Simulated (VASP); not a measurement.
Given:

```
Y2O2S
1.0
    3.79193     0.00000     0.00000
   -1.89596     3.28391     0.00000
    0.00000     0.00000     6.59620
Y S O
2 1 2
Direct
  0.66667   0.33333   0.71734
  0.33333   0.66667   0.28266
  0.00000   0.00000   0.00000
  0.33333   0.66667   0.62965
  0.66667   0.33333   0.37035
```

The numbers are results of r2SCAN meta-GGA, VASP's PBE PAW potentials (set 64) (plane waves; VASP 6.6.1), not measurements. Settings: 520 eV cut-off, 9×9×5 Γ-centred mesh, Gaussian smearing of 0.010 eV, potentials Y_sv S O.

### Question
Give the direction-averaged independent-particle dielectric function (no local fields, no excitons; a broadening of 0.1 eV leaves a tail below the gap, and fine structure carries the noise of the k-mesh).

### Answer

```csv
ħω (eV),ε₁,ε₂
0.00,4.87,0.00
0.30,4.88,0.00
0.70,4.90,0.01
1.10,4.95,0.01
1.50,5.03,0.02
1.80,5.10,0.03
2.20,5.23,0.04
2.60,5.40,0.05
3.00,5.62,0.07
3.30,5.84,0.08
3.70,6.24,0.12
4.10,6.85,0.26
4.50,7.63,0.60
4.90,9.25,1.96
5.20,8.26,3.88
5.60,7.81,4.72
6.00,7.34,4.93
6.40,7.08,5.26
6.70,7.07,6.82
7.10,5.25,7.54
7.50,4.10,10.20
7.90,0.88,9.30
8.30,-0.49,7.53
8.60,-0.40,6.81
9.00,-1.10,5.82
9.40,-1.25,4.98
9.80,-1.81,4.16
10.10,-1.67,3.64
10.50,-1.34,3.00
10.90,-1.10,2.30
11.30,-0.86,2.11
11.70,-0.58,1.80
```
ε₂ peaks at 7.5 eV (height 10.2); ε₁(0) averages 4.87, so the electronic refractive index below the gap tends to √4.87 = 2.21.

The structure comes from a computed database's Y2SO2 entry (P-3m1); how it stands against other phases isn't given here. It was relaxed first.
